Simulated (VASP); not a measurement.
```
Rh3Ta
1.0
    3.86978     0.00000     0.00000
    0.00000     3.86978     0.00000
    0.00000     0.00000     3.86978
Ta Rh
1 3
Cartesian
  0.00000   0.00000   0.00000
  0.00000   1.93489   1.93489
  1.93489   0.00000   1.93489
  1.93489   1.93489   0.00000
```

The base run (VASP): PBE GGA, plane waves, VASP's PBE PAW potentials (set 64). Run with 400 eV cut-off, 7×7×7 Γ-centred mesh, first-order Methfessel-Paxton smearing of 0.10 eV, potentials Ta_pv Rh_pv.

One setting is varied; ΔE counts from the most expensive setting. The base run took about 20 core-seconds. Times come from single runs on busy shared machines, so they are rough: good to a factor of about 2.

The pressure holds an error from the finite cut-off that shrinks overall as the cut-off rises, but not steadily: at 300 eV the pressure lies closer to the 800 eV value than at 350 or 400 eV.

```tsv
setting	cost over the base run	electronic steps	ΔE (meV/atom)	pressure (GPa)
ENCUT = 150	within a factor of 2	14	4221.3	-641.02
ENCUT = 250	within a factor of 2	14	11.6	-1.81
base run	reference	13	1.5	3.85
ENCUT = 350	within a factor of 2	13	2.7	3.14
ENCUT = 300	within a factor of 2	14	-2.4	4.30
ENCUT = 600	about 2 times	13	0.2	4.67
ENCUT = 650	about 2 times	13	0.1	4.73
ENCUT = 800	about 3 times	13	0.0	4.81
```

Left out are runs that failed, have no time on record or changed the cell.

The structure comes from a computed database's TaRh3 entry (Pm-3m); how it stands against other phases isn't given here. The cell was not relaxed at this level.
